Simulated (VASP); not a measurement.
# N in VASP: a series of runs

Runs on N. Level: PBE+D3(BJ). Tasks: molecular dynamics, relaxation of the atoms.

All numbers are computed with VASP 6.6.1; they aren't measurements. Logs are shortened: lines on timing, memory, paths and dates and some standing lists are left out, and cuts for length are marked.

### Step 1. The cell of the first run

The cell holds a disordered packing, 24 atoms: a = 8.862 Å, b = 8.862 Å, c = 8.862 Å, α = 90.00°, β = 90.00°, γ = 90.00°.

### Step 2. Molecular dynamics, PBE+D3(BJ)

INCAR reads:

```
SYSTEM = N
PREC = Accurate ; ENCUT = 520
EDIFF = 1E-5 ; ISMEAR = -1
SIGMA = 0.05 ; LREAL = Auto
LASPH = .TRUE. ; NELM = 80
ALGO = Normal ; ISIF = 2
LWAVE = .FALSE. ; LCHARG = .TRUE.
GGA = PE ; IVDW = 12
NBANDS = 78 ; IBRION = 0
NSW = 40 ; POTIM = 1.0
TEBEG = 250.0 ; TEEND = 250.0
ISYM = 0 ; NELMIN = 4
RANDOM_SEED = 779947 0 0 ; MDALGO = 3
LANGEVIN_GAMMA = 20
```

KPOINTS reads:

```
Automatic mesh
0
G
  1 1 1
  0 0 0
```

POSCAR reads:

```
N
1.0
    8.8620950000      0.0000000000      0.0000000000
    0.0000000000      8.8620950000      0.0000000000
    0.0000000000      0.0000000000      8.8620950000
N
24
Direct
    0.7481010300      0.5037946800      0.3711520100
    0.8732500300      0.5275261300      0.3598644000
    0.6194894400      0.9189554600      0.6936807600
    0.6604611000      0.8794330000      0.8030227600
    0.2349711300      0.1478074700      0.8536436800
    0.2977755900      0.0919194900      0.7644950700
    0.5340932900      0.3016186800      0.0214229100
    0.6476404100      0.3172924000      0.0726994600
   -0.0161392400      0.0711530800      0.5382320100
   -0.0324729400      0.1513273500      0.4426779900
    0.2429181000      0.5775532800      0.8770342900
    0.2514621900      0.6737033100      0.7985777300
    0.2633786600      0.4580157500      0.2973852800
    0.2186349600      0.3431925500      0.3164113200
    0.2440288300      0.8344826200      0.3649007400
    0.2587742500      0.9482020900      0.4077784000
    0.4876591500      0.7377254100      0.0951620600
    0.5772631100      0.7752894300      0.1729889800
    0.5168084300      0.1332014800      0.3841219900
    0.5499924800      0.2253602200      0.4624071100
    0.8959941700      0.4385756800      0.7806838000
    0.7837494100      0.4340120900      0.7304084600
    0.0007473700      0.9797836700      1.0676559500
   -0.0700322500      0.9999188600      0.9670146400
```

Potentials or basis: VASP PAW PBE potentials, release 64 (N).

Launch:

```
> cat potpaw_PBE.64/N/POTCAR > POTCAR
> mpirun -np 1 vasp_gam > vasp.out
```

OUTCAR:

```text
SYSTEM = N
   PREC = Accurate
   ENCUT = 520
   EDIFF = 1E-5
   ISMEAR = -1
   LREAL = Auto
   LASPH = .TRUE.
   NELM = 80
   ISIF = 2
   GGA = PE
   IVDW = 12
   IBRION = 0
   NSW = 40
   POTIM = 1.0
   TEBEG = 250.0
   ISYM = 0
   NELMIN = 4
 IVDW          = 12

 ion  position               nearest neighbor table
   1  0.748  0.504  0.371-   2 1.13
   2  0.873  0.528  0.360-   1 1.13
   3  0.619  0.919  0.694-   4 1.09
   4  0.660  0.879  0.803-   3 1.09
   5  0.235  0.148  0.854-   6 1.09
   6  0.298  0.092  0.764-   5 1.09
[... 16 lines left out ...]
  23  0.001  0.980  0.068-  24 1.10
  24  0.930  1.000  0.967-  23 1.10

IMPORTANT INFORMATION: All symmetrisations will be switched off!
NOSYMM: (Re-)initialisation of all symmetry stuff for point group C_1.

----------------------------------------------------------------------------------------

                                     Primitive cell

  volume of cell :     695.9999

  direct lattice vectors                    reciprocal lattice vectors
     8.862095000  0.000000000  0.000000000     0.112840135  0.000000000  0.000000000
     0.000000000  8.862095000  0.000000000     0.000000000  0.112840135  0.000000000
     0.000000000  0.000000000  8.862095000     0.000000000  0.000000000  0.112840135

  length of vectors
     8.862095000  8.862095000  8.862095000     0.112840135  0.112840135  0.112840135

  position of ions in fractional coordinates (direct lattice)
     0.748101030  0.503794680  0.371152010
     0.873250030  0.527526130  0.359864400
     0.619489440  0.918955460  0.693680760
     0.660461100  0.879433000  0.803022760
     0.234971130  0.147807470  0.853643680
     0.297775590  0.091919490  0.764495070
[... 16 lines left out ...]
     0.000747370  0.979783670  0.067655950
     0.929967750  0.999918860  0.967014640

  ion indices of the primitive-cell ions
   primitive index   ion index
                 1           1
                 2           2
                 3           3
                 4           4
                 5           5
                 6           6
[... 16 lines left out ...]
                23          23
                24          24

----------------------------------------------------------------------------------------

 KPOINTS: Automatic mesh

Automatic generation of k-mesh.
 Grid dimensions read from file:
 generate k-points for:    1    1    1

 Generating k-lattice:

  Cartesian coordinates                     Fractional coordinates (reciprocal lattice)
     0.112840135  0.000000000  0.000000000     1.000000000  0.000000000  0.000000000
     0.000000000  0.112840135  0.000000000     0.000000000  1.000000000  0.000000000
     0.000000000  0.000000000  0.112840135     0.000000000  0.000000000  1.000000000

  Length of vectors
     0.112840135  0.112840135  0.112840135

  Shift w.r.t. Gamma in fractional coordinates (k-lattice)
     0.000000000  0.000000000  0.000000000

 Subroutine IBZKPT returns following result:
 ===========================================

 Found      1 irreducible k-points:

 Following reciprocal coordinates:
            Coordinates               Weight
  0.000000  0.000000  0.000000      1.000000
   k-points           NKPTS =      1   k-points in BZ     NKDIM =      1   number of bands    NBANDS=     78
   number of dos      NEDOS =    301   number of ions     NIONS =     24
   total plane-waves  NPLWV = 343000
   dimension x,y,z NGX =    70 NGY =   70 NGZ =   70
   dimension x,y,z NGXF=   140 NGYF=  140 NGZF=  140
   ions per type =              24
   NGX,Y,Z   is equivalent  to a cutoff of  13.13, 13.13, 13.13 a.u.
   NGXF,Y,Z  is equivalent  to a cutoff of  26.26, 26.26, 26.26 a.u.
 SYSTEM =  N
   PREC   = accura    normal or accurate (medium, high low for compatibility)
   ISTART =      0    job   : 0-new  1-cont  2-samecut
   ICHARG =      2    charge: 1-file 2-atom 10-const
   ISPIN  =      1    spin polarized calculation?
   LNONCOLLINEAR =      F non collinear calculations
   LSORBIT =      F    spin-orbit coupling
   LASPH  =      T    aspherical Exc in radial PAW
   ENCUT  =  520.0 eV  38.22 Ry    6.18 a.u.  16.48 16.48 16.48*2*pi/ulx,y,z
   NELM   =     80;   NELMIN=  4; NELMDL= -5     # of ELM steps
   EDIFF  = 0.1E-04   stopping-criterion for ELM
   LREAL  =      T    real-space projection
   EDIFFG = 0.1E-03   stopping-criterion for IOM
   NSW    =     40    number of steps for IOM
   IBRION =      0    ionic relax: 0-MD 1-quasi-New 2-CG
   NFREE  =      0    steps in history (QN), initial steepest desc. (CG)
   ISIF   =      2    stress and relaxation
   ISYM   =      0    0-nonsym 1-usesym 2-fastsym
   POTIM  = 1.0000    time-step for ionic-motion
   TEBEG  =  250.0;   TEEND  = 250.0 temperature during run
   PSTRESS=    0.0 pullay stress
   NELECT =     120.0000    total number of electrons
   NUPDOWN=      -1.0000    fix difference up-down
   EMIN   =  10.00;   EMAX   =-10.00  energy-range for DOS
   EFERMI =   0.00;   METHOD = LEGACY
   ISMEAR =    -1;   SIGMA  =   0.05  broadening in eV -4-tet -1-fermi 0-gaus
   EFERMI_NEDOS =   21; number of points for ismear=-14 and -15
   IALGO  =     38    algorithm
   IMIX   =      4    mixing-type and parameters
     AMIX     =   0.40;   BMIX     =  1.00
     AMIX_MAG =   1.60;   BMIX_MAG =  1.00
  volume/ion in A,a.u.               =      29.00       195.70
  Fermi-wavevector in a.u.,A,eV,Ry     =   0.911169  1.721859 11.295946  0.830229
  Thomas-Fermi vector in A             =   2.035417
   LORBIT       =      0    0 simple, 1 ext, 2 COOP (PROOUT), +10 PAW based schemes
   GGA     = PE    functional components
   LHFCALC =     F    Hartree Fock is set to
   AEXX    =    0.0000 exact exchange contribution
   IVDW    =    12    specifies the selected vdW correction
   LEPSILON=     F    determine dielectric tensor
   LRPA    =     F    only Hartree local field effects (RPA)
 molecular dynamics for ions
 non-spin polarized calculation
  energy-cutoff  :      520.00
  volume of cell :      696.00
 maximum number of plane-waves:      9403
 NGX is ok and might be reduce to    70
   NGX = 33   NGY = 33   NGZ = 33

--------------------------------------- Ionic step        1  -------------------------------------------

 number of electron     120.0000002 magnetization

 Free energy of the ion-electron system (eV)
  ---------------------------------------------------
  ext. energy  EPLUGINS =         0.00000000
  ---------------------------------------------------
  free energy    TOTEN  =      -199.44871090 eV

  energy without entropy =     -199.44871090  energy(sigma->0) =     -199.44871090

------------------------ aborting loop because EDIFF is reached ----------------------------------------

 Edisp (eV)   -0.97776

 E8    (eV) :    -0.2300

  FORCE on cell =-STRESS in cart. coord.  units (eV):
  Direction    XX          YY          ZZ          XY          YZ          ZX
  --------------------------------------------------------------------------------------
  -------------------------------------------------------------------------------------
  Total       4.06995     7.66526     8.53728    -0.18081     1.58342     2.31922
  in kB       9.36893    17.64527    19.65264    -0.41623     3.64499     5.33880
  external pressure =       15.56 kB  Pullay stress =        0.00 kB
[... 189 lines left out ...]
  ENERGY OF THE ELECTRON-ION-THERMOSTAT SYSTEM (eV)
  ---------------------------------------------------
% ion-electron   TOTEN  =      -200.563081  see above
  kinetic energy EKIN   =         0.916596
  kin. lattice  EKIN_LAT=         0.000000  (temperature  295.46 K)
  nose potential ES     =         0.000000
  nose kinetic   EPS    =         0.000000
  ---------------------------------------------------
  total energy   ETOTAL =      -199.646485 eV

[... ionic steps 4 to 37 ...]

--------------------------------------- Ionic step       38  -------------------------------------------

 number of electron     120.0000005 magnetization

------------------------ aborting loop because EDIFF is reached ----------------------------------------

 Edisp (eV)   -0.98530

 E8    (eV) :    -0.2327
[... 125 lines left out ...]
  ENERGY OF THE ELECTRON-ION-THERMOSTAT SYSTEM (eV)
  ---------------------------------------------------
% ion-electron   TOTEN  =      -200.616559  see above
  kinetic energy EKIN   =         0.868780
  kin. lattice  EKIN_LAT=         0.000000  (temperature  280.05 K)
  nose potential ES     =         0.000000
  nose kinetic   EPS    =         0.000000
  ---------------------------------------------------
  total energy   ETOTAL =      -199.747778 eV

--------------------------------------- Ionic step       40  -------------------------------------------

 number of electron     120.0000013 magnetization

 Free energy of the ion-electron system (eV)
  ---------------------------------------------------
  ext. energy  EPLUGINS =         0.00000000
  ---------------------------------------------------
  free energy    TOTEN  =      -199.55938313 eV

  energy without entropy =     -199.55938313  energy(sigma->0) =     -199.55938313

 E-fermi :  -5.8145     XC(G=0):  -5.5173

 val. band max:       -7.0354123153   @ k =   0.0000   0.0000   0.0000
 cond. band min:       0.0318459091   @ k =   0.0000   0.0000   0.0000
 fundamental gap:      7.0672582244
 Fermi energy:        -5.8145413973

 k-point     1 :       0.0000    0.0000    0.0000
  band No.  band energies     occupation
      1     -25.8490      2.00000
      2     -25.6577      2.00000
      3     -25.6542      2.00000
      4     -25.6055      2.00000
      5     -25.5984      2.00000
      6     -25.5041      2.00000
[... 64 lines left out ...]
     71       0.5809      0.00000
     72       0.5920      0.00000
 [bands above 72 left out]

------------------------ aborting loop because EDIFF is reached ----------------------------------------

 Edisp (eV)   -0.98509

 E8    (eV) :    -0.2326

  FORCE on cell =-STRESS in cart. coord.  units (eV):
  Direction    XX          YY          ZZ          XY          YZ          ZX
  --------------------------------------------------------------------------------------
  -------------------------------------------------------------------------------------
  Total      -1.01969    -0.49017     2.90697    -0.34479     1.68975     2.01643
  in kB      -2.34731    -1.12835     6.69179    -0.79370     3.88978     4.64179
  external pressure =        1.07 kB  Pullay stress =        0.00 kB
[... 45 lines left out ...]
  ENERGY OF THE ELECTRON-ION-THERMOSTAT SYSTEM (eV)
  ---------------------------------------------------
% ion-electron   TOTEN  =      -200.544470  see above
  kinetic energy EKIN   =         0.783437
  kin. lattice  EKIN_LAT=         0.000000  (temperature  252.54 K)
  nose potential ES     =         0.000000
  nose kinetic   EPS    =         0.000000
  ---------------------------------------------------
  total energy   ETOTAL =      -199.761032 eV
```

Run time: 43 min. Hardware: 1 thread of Intel Xeon Platinum 8375C at 2.90GHz (Ice Lake), shared host; peak memory 0.78 GiB.

What came out:

```
Dispersion energy per atom : -0.041 eV
```

The path:
| step | potential energy change (eV) | largest force (eV/Å) | pressure (GPa) | volume (Å³) | temperature (K) |
| --- | --- | --- | --- | --- | --- |
| 1 | 0.0000 | 4.7527 | 1.56 | 696.00 | 255 |
| 2 | -0.0594 | 3.7877 | 1.04 | 696.00 | 273 |
| 3 | -0.1366 | 3.4561 | 0.27 | 696.00 | 295 |
| 4 | -0.1471 | 3.1836 | -0.56 | 696.00 | 295 |
| 5 | -0.0919 | 3.2368 | -1.23 | 696.00 | 267 |
| 6 | -0.0104 | 3.9335 | -1.64 | 696.00 | 232 |
| 7 | 0.0276 | 4.3677 | -1.69 | 696.00 | 223 |
| 8 | 0.0028 | 4.1973 | -1.42 | 696.00 | 241 |
| 9 | -0.0809 | 3.4126 | -0.85 | 696.00 | 273 |
| 10 | -0.1602 | 2.8042 | -0.07 | 696.00 | 307 |
| 11 | -0.1554 | 2.6678 | 0.72 | 696.00 | 316 |
| 12 | -0.0813 | 3.1967 | 1.37 | 696.00 | 295 |
| 13 | 0.0106 | 5.4461 | 1.73 | 696.00 | 263 |
| 14 | 0.0409 | 6.2449 | 1.70 | 696.00 | 256 |
| 15 | -0.0117 | 5.3135 | 1.32 | 696.00 | 277 |
| 16 | -0.0795 | 4.7509 | 0.56 | 696.00 | 290 |
| 17 | -0.1194 | 4.3768 | -0.29 | 696.00 | 288 |
| 18 | -0.1000 | 2.8834 | -1.08 | 696.00 | 272 |
| 19 | -0.0303 | 4.0272 | -1.60 | 696.00 | 257 |
| 20 | 0.0479 | 5.0026 | -1.78 | 696.00 | 236 |
| 21 | 0.0914 | 5.2439 | -1.64 | 696.00 | 221 |
| 22 | 0.0720 | 4.9456 | -1.27 | 696.00 | 222 |
| 23 | -0.0112 | 4.0618 | -0.76 | 696.00 | 241 |
| 24 | -0.1090 | 3.6251 | -0.08 | 696.00 | 267 |
| 25 | -0.1472 | 2.8357 | 0.51 | 696.00 | 266 |
| 26 | -0.1053 | 2.5051 | 0.94 | 696.00 | 238 |
| 27 | -0.0381 | 3.7462 | 1.24 | 696.00 | 205 |
| 28 | 0.0038 | 4.3164 | 1.26 | 696.00 | 186 |
| 29 | -0.0130 | 4.3198 | 1.09 | 696.00 | 189 |
| 30 | -0.0870 | 3.9100 | 0.65 | 696.00 | 206 |
| 31 | -0.1518 | 3.5074 | 0.13 | 696.00 | 225 |
| 32 | -0.1738 | 2.2877 | -0.36 | 696.00 | 227 |
| 33 | -0.1281 | 2.8546 | -0.75 | 696.00 | 208 |
| 34 | -0.0399 | 3.7433 | -0.95 | 696.00 | 190 |
| 35 | 0.0202 | 4.5188 | -1.05 | 696.00 | 182 |
| 36 | 0.0031 | 4.4241 | -0.94 | 696.00 | 188 |
| 37 | -0.0808 | 3.5194 | -0.78 | 696.00 | 218 |
| 38 | -0.1711 | 3.2945 | -0.56 | 696.00 | 264 |
| 39 | -0.1901 | 2.6318 | -0.27 | 696.00 | 280 |
| 40 | -0.1180 | 3.9905 | 0.11 | 696.00 | 253 |

Caveat: the k points lie up to 0.71 Å⁻¹ apart; the standard files for N, O and F lose accuracy on very short bonds.

(Continued in part 2 of 2.)
